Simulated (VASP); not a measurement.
Calculation: AM05 GGA, VASP's PBE PAW potentials (set 64) (plane waves; VASP).

The input files of a VASP run:

INCAR:
```
SYSTEM = Nb
PREC = Accurate
ENCUT = 520
EDIFF = 1E-7
NELM = 100
ALGO = Normal
LREAL = .FALSE.
LASPH = .TRUE.
ISMEAR = 0
SIGMA = 0.05
GGA = AM
LMAXMIX = 4
LWAVE = .FALSE.
LCHARG = .FALSE.
LORBIT = 11
ICHARG = 11
```

File KPOINTS:
```
k-points along high-symmetry lines
15
Line-mode
Reciprocal
  0.000000   0.000000   0.000000 ! GAMMA
  0.500000  -0.500000   0.500000 ! H

  0.500000  -0.500000   0.500000 ! H
  0.000000  -0.000000   0.500000 ! N

  0.000000  -0.000000   0.500000 ! N
  0.000000   0.000000   0.000000 ! GAMMA

  0.000000   0.000000   0.000000 ! GAMMA
  0.250000   0.250000   0.250000 ! P

  0.250000   0.250000   0.250000 ! P
  0.500000  -0.500000   0.500000 ! H

  0.250000   0.250000   0.250000 ! P
  0.000000  -0.000000   0.500000 ! N
```

File POSCAR:
```
Nb
1.0
 -1.6335769061   1.6335769061   1.6335769061
  1.6335769061  -1.6335769061   1.6335769061
  1.6335769061   1.6335769061  -1.6335769061
Nb
1
direct
  0.0000000000   0.0000000000   0.0000000000
```

POTCAR, in this order: Nb_sv (PBE.64 set). Program: vasp_std. Read from the step before: CHGCAR.

Output of the run:

**OUTCAR**
```
 ion  position               nearest neighbor table
   1  0.000  0.000  0.000-
  LATTYP: Found a body centered cubic cell.
 ALAT       =     3.2671538122
 Subroutine PRICEL returns:
 Original cell was already a primitive cell.
 Subroutine GETGRP returns: Found 48 space group operations
The static configuration has the point symmetry O_h .
The dynamic configuration has the point symmetry O_h .
 Subroutine INISYM returns: Found 48 space group operations
   k-points           NKPTS =     90   k-points in BZ     NKDIM =     90   number of bands    NBANDS=     10
   number of dos      NEDOS =    301   number of ions     NIONS =      1
   total plane-waves  NPLWV =  13824
   dimension x,y,z NGX =    24 NGY =   24 NGZ =   24
   dimension x,y,z NGXF=    48 NGYF=   48 NGZF=   48
   ions per type =               1
   PREC   = accura    normal or accurate (medium, high low for compatibility)
   ISTART =      0    job   : 0-new  1-cont  2-samecut
   ICHARG =     11    charge: 1-file 2-atom 10-const
   ISPIN  =      1    spin polarized calculation?
   LNONCOLLINEAR =      F non collinear calculations
   LSORBIT =      F    spin-orbit coupling
   INIWAV =      1    electr: 0-lowe 1-rand  2-diag
   ENCUT  =  520.0 eV  38.22 Ry    6.18 a.u.   5.26  5.26  5.26*2*pi/ulx,y,z
   NELM   =    100;   NELMIN=  2; NELMDL= -5     # of ELM steps
   EDIFF  = 0.1E-06   stopping-criterion for ELM
   LREAL  =      F    real-space projection
   NLSPLINE    = F    spline interpolate recip. space projectors
   LMAXMIX     =    4 max onsite mixed and CHGCAR
   VOSKOWN=      0    Vosko Wilk Nusair interpolation
   EDIFFG = 0.1E-05   stopping-criterion for IOM
   NSW    =      0    number of steps for IOM
   NBLOCK =      1;   KBLOCK =      1    inner block; outer block
   IBRION =     -1    ionic relax: 0-MD 1-quasi-New 2-CG
   NFREE  =      0    steps in history (QN), initial steepest desc. (CG)
   ISIF   =      2    stress and relaxation
   ISYM   =      2    0-nonsym 1-usesym 2-fastsym
   TEIN   =    0.0    initial temperature
   TEBEG  =    0.0;   TEEND  =   0.0 temperature during run
   SMASS  =  -3.00    Nose mass-parameter (am)
   PSTRESS=    0.0 pullay stress
   NELECT =      13.0000    total number of electrons
   EFERMI =   0.00;   METHOD = LEGACY
   ISMEAR =     0;   SIGMA  =   0.05  broadening in eV -4-tet -1-fermi 0-gaus
   IALGO  =     38    algorithm
   LDIAG  =      T    sub-space diagonalisation (order eigenvalues)
   IMIX   =      4    mixing-type and parameters
     AMIX     =   0.40;   BMIX     =  1.00
     AMIX_MAG =   1.60;   BMIX_MAG =  1.00
     AMIN     =   0.10
   GGA     = AM    functional components
   VOSKOWN =     0    Vosko Wilk Nusair interpolation
   LHFCALC =     F    Hartree Fock is set to
   LHFONE  =     F    Hartree Fock one center treatment
   AEXX    =    0.0000 exact exchange contribution
   IVDW    =     0    specifies the selected vdW correction
   LEPSILON=     F    determine dielectric tensor
   LRPA    =     F    only Hartree local field effects (RPA)
  energy-cutoff  :      520.00
  volume of cell :       17.44
      direct lattice vectors                 reciprocal lattice vectors
    -1.633576906  1.633576906  1.633576906     0.000000000  0.306076805  0.306076805
     1.633576906 -1.633576906  1.633576906     0.306076805  0.000000000  0.306076805
     1.633576906  1.633576906 -1.633576906     0.306076805  0.306076805  0.000000000
 k-point     1 :   0.0000 0.0000 0.0000  plane waves:     459
 k-point     2 :   0.0357-0.0357 0.0357  plane waves:     459
 k-point     3 :   0.0714-0.0714 0.0714  plane waves:     462
 k-point     4 :   0.1071-0.1071 0.1071  plane waves:     466
 k-point     5 :   0.1429-0.1429 0.1429  plane waves:     466
 k-point     6 :   0.1786-0.1786 0.1786  plane waves:     470
 k-point     7 :   0.2143-0.2143 0.2143  plane waves:     470
 k-point     8 :   0.2500-0.2500 0.2500  plane waves:     458
 k-point     9 :   0.2857-0.2857 0.2857  plane waves:     466
 k-point    10 :   0.3214-0.3214 0.3214  plane waves:     466
 k-point    11 :   0.3571-0.3571 0.3571  plane waves:     466
...
```

File OSZICAR:
```
       N       E                     dE             d eps       ncg     rms          rms(c)
DAV:   1     0.117406961483E+03    0.11741E+03   -0.76375E+03  1808   0.131E+03
DAV:   2    -0.593297815926E+01   -0.12334E+03   -0.11963E+03  1886   0.450E+02
DAV:   3    -0.113032814974E+02   -0.53703E+01   -0.51183E+01  2756   0.790E+01
DAV:   4    -0.115614847734E+02   -0.25820E+00   -0.25433E+00  2412   0.158E+01
DAV:   5    -0.115709153680E+02   -0.94306E-02   -0.94210E-02  2798   0.248E+00
DAV:   6    -0.115711119188E+02   -0.19655E-03   -0.19652E-03  2448   0.296E-01
DAV:   7    -0.115711139297E+02   -0.20109E-05   -0.20103E-05  2746   0.314E-02
DAV:   8    -0.115711140016E+02   -0.71956E-07   -0.73093E-07  2288   0.366E-03
   1 F= -.11571114E+02 E0= -.11568068E+02  d E =-.609150E-02
```

OUTCAR:
```
 val. band max:       11.8705471784   @ k =   0.0000   0.0000   0.0000

 cond. band min:      11.8820882388   @ k =   0.1429   0.1429   0.3571



 k-point     1 :       0.0000    0.0000    0.0000
  band No.  band energies     occupation
      1     -42.7064      2.00000
      2     -17.9696      2.00000
      3     -17.9696      2.00000
      4     -17.9696      2.00000
      5       5.4555      2.00000
      6      11.8705      1.11091
      7      11.8705      1.11091
      8      11.8705      1.11091
      9      14.8779      0.00000
     10      14.8779      0.00000

 k-point     2 :       0.0357   -0.0357    0.0357
  band No.  band energies     occupation
      1     -42.6995      2.00000
      2     -17.9987      2.00000
      3     -17.9820      2.00000
      4     -17.9820      2.00000
      5       5.5662      2.00000
      6      11.8573      1.39342
      7      11.8573      1.39342
      8      11.9197      0.21050
      9      14.7030      0.00000
     10      14.9360      0.00000

 k-point     3 :       0.0714   -0.0714    0.0714
  band No.  band energies     occupation
      1     -42.6793      2.00000
      2     -18.0816      2.00000
      3     -18.0187      2.00000
      4     -18.0187      2.00000
      5       5.8889      2.00000
      6      11.8281      1.81992
      7      11.8281      1.81992
      8      12.0666      0.00000
      9      14.2212      0.00000
     10      15.1041      0.00000

 k-point     4 :       0.1071   -0.1071    0.1071
  band No.  band energies     occupation
      1     -42.6472      2.00000
      2     -18.2065      2.00000
      3     -18.0780      2.00000
      4     -18.0780      2.00000
      5       6.3951      2.00000
      6      11.8105      1.93406
      7      11.8105      1.93405
      8      12.3087      0.00000
      9      13.5297      0.00000
     10      15.3631      0.00000

 k-point     5 :       0.1429   -0.1429    0.1429
  band No.  band energies     occupation
...
```

The density is held fixed in this step, so its total energy and stress have no physical meaning. Nb is a metal: the printed valence band maximum and conduction band minimum are only the levels just below and above half filling on this path, not the edges of a gap. The occupations come from the k-points of the path, not from a regular mesh, so they don't give the true Fermi level.

The compound is Nb in the bcc structure. It was relaxed first.
